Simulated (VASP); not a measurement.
Calculation: AM05 GGA, VASP's PBE PAW potentials (set 64) (plane waves; VASP 6.6.1).

VASP ran on this input.

**INCAR**
```
! general
SYSTEM  = TiSe2
PREC    = Accurate
ENCUT   = 520
LREAL   = .FALSE.
LASPH   = .TRUE.   ! aspherical one-centre terms

! electronic loop
EDIFF   = 1E-7
NELM    = 100   ! most electronic steps
ALGO    = Normal   ! blocked Davidson
LMAXMIX = 4

! smearing
ISMEAR  = 1   ! Methfessel-Paxton
SIGMA   = 0.1

! functional
GGA     = AM   ! AM05

! ions
IBRION  = 2   ! conjugate gradients
NSW     = 30   ! most ionic steps
ISIF    = 4
EDIFFG  = -0.01   ! ionic stop

! output
LWAVE   = .FALSE.
LCHARG  = .FALSE.
```

File POSCAR:
```
TiSe2
1
    1.7589591387    -3.0466066645     0.0000000000
    1.7589591387     3.0466066645     0.0000000000
    0.0000000000     0.0000000000     6.1105814576
Ti Se
1 2
Direct
  0.0000000000   0.0000000000   0.0000000000
  0.3333330000   0.6666670000   0.2546016778
  0.6666670000   0.3333330000   0.7453983222
```

### KPOINTS
```
Automatic mesh
0
Gamma
10 10 5
0 0 0
```

POTCAR, in this order: Ti_sv Se (PBE.64 set). Program: vasp_std.

Problem. What will the output report for the number of irreducible k-points (NKPTS), largest plane-wave count, number of space-group operations, FFT grid (NGX, NGY, NGZ)?

Solution. 
- number of irreducible k-points (NKPTS) = 58
- largest plane-wave count = 1811
- number of space-group operations = 12
- FFT grid (NGX, NGY, NGZ) = 28 × 28 × 48

The compound is TiSe2 in the 1T layered structure. This cell is one point of a volume scan, at 1.03 of the reference volume. Symmetry was kept, so distortions that lower it aren't found.
